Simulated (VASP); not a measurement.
A convergence study with VASP on Ir (fcc): one setting is varied, all else stays as given below, so the limit is that of these other settings.

```
CELL_PARAMETERS angstrom
      0.00000     1.92000     1.92000
      1.92000     0.00000     1.92000
      1.92000     1.92000     0.00000
ATOMIC_POSITIONS crystal
  Ir 0.00000 0.00000 0.00000
```

Computed with PBEsol GGA, VASP's PBE PAW potentials (set 64) (plane waves; VASP). The tightest run used: 550 eV cut-off, 26×26×26 Γ-centred mesh, tetrahedra with Blöchl corrections, potentials Ir.

Task: The settings run are 3×3×3 mesh; 4×4×4 mesh; 5×5×5 mesh; 6×6×6 mesh; 7×7×7 mesh; 8×8×8 mesh; 9×9×9 mesh; 10×10×10 mesh; 11×11×11 mesh; 12×12×12 mesh; 13×13×13 mesh; 14×14×14 mesh; 15×15×15 mesh; 16×16×16 mesh; 17×17×17 mesh; 18×18×18 mesh; 19×19×19 mesh; 20×20×20 mesh; 21×21×21 mesh; 22×22×22 mesh; 23×23×23 mesh; 24×24×24 mesh; 25×25×25 mesh; 26×26×26 mesh. From which on does the stress (every component) stay within 0.1 GPa of the tightest run?

Result: From 13×13×13 mesh on: it is off by 0.01 there and by no more than 0.1 in any finer run, while 12×12×12 mesh is off by 0.12.
```csv
setting,E (eV/atom),pressure (GPa),irreducible k-points,difference judged (GPa)
3×3×3 mesh,-8.5669,22.56,4,24.53
4×4×4 mesh,-10.0474,-5.73,8,3.76
5×5×5 mesh,-9.7061,-0.06,10,1.91
6×6×6 mesh,-9.7564,-1.06,16,0.90
7×7×7 mesh,-9.8512,-2.75,20,0.79
8×8×8 mesh,-9.7761,-1.37,29,0.60
9×9×9 mesh,-9.8144,-1.83,35,0.13
10×10×10 mesh,-9.8257,-2.07,47,0.10
11×11×11 mesh,-9.7984,-1.72,56,0.24
12×12×12 mesh,-9.8208,-2.08,72,0.12
13×13×13 mesh,-9.8181,-1.97,84,0.01
14×14×14 mesh,-9.8159,-2.04,104,0.07
15×15×15 mesh,-9.8209,-2.02,120,0.06
16×16×16 mesh,-9.8159,-1.94,145,0.03
17×17×17 mesh,-9.8197,-2.04,165,0.08
18×18×18 mesh,-9.8190,-1.97,195,0.00
19×19×19 mesh,-9.8168,-1.95,220,0.01
20×20×20 mesh,-9.8208,-2.01,256,0.05
21×21×21 mesh,-9.8186,-1.96,286,0.00
22×22×22 mesh,-9.8181,-1.97,328,0.00
23×23×23 mesh,-9.8201,-1.98,364,0.01
24×24×24 mesh,-9.8187,-1.96,413,0.01
25×25×25 mesh,-9.8193,-1.97,455,0.01
26×26×26 mesh,-9.8194,-1.96,511,0.00
```

The compound is Ir in the fcc structure. The cell was not relaxed at this level.
